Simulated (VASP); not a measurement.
VASP runs on Tl (hcp) share one base input (PBE GGA, plane waves, VASP's PBE PAW potentials (set 64)) and change the settings named in each case.

KPOINTS:
```
Automatic mesh
0
Gamma
11 11 6
0 0 0
```

INCAR:
```
ENCUT = 400   # plane-wave cut-off (eV)
LCHARG = F
ISIF = 2
GGA = PE   # PBE
LREAL = F   # projection in real space or not
LWAVE = F
LASPH = T   # aspherical one-centre terms
EDIFF = 1E-6   # SCF stop (eV)
PREC = Accurate
LMAXMIX = 4   # l cut-off of mixed one-centre charges
SYSTEM = Tl
ISMEAR = 1   # Methfessel-Paxton
ALGO = Normal   # blocked Davidson
NELM = 100
SIGMA = 0.1   # width (eV)
```

POSCAR:
```
Tl
1
    1.7111920000    -2.9523330000     0.0000000000
    1.7111920000     2.9523330000     0.0000000000
    0.0000000000     0.0000000000     5.4418910000
Tl
2
Direct
  0.3333330000   0.6666670000   0.2500000000
  0.6953300000   0.3619960000   0.7500000000
```

POTCAR, in this order: Tl_d (PBE.64 set). Program: vasp_std.

| change | irreducible k-points |
|---|---|
| base run | 244 |
| ISYM = -1 | 726 |
| ISYM = 0 | 364 |
| ISYM = 1 | 244 |
| SYMPREC = 1E-3 | 244 |
 Unless said otherwise, spin-orbit coupling is left out, though it shifts the bands of the heavy elements here.

Left out are runs that ran out of time, are held back, or changed the cell or the kind of run, fixed moments of cells without a moment, rows past the twelfth, gaps on odd meshes, pressures of charged cells and columns that move by less than the noise.

The compound is Tl in the hcp structure. The cell was not relaxed at this level, it is distorted from the ideal structure.
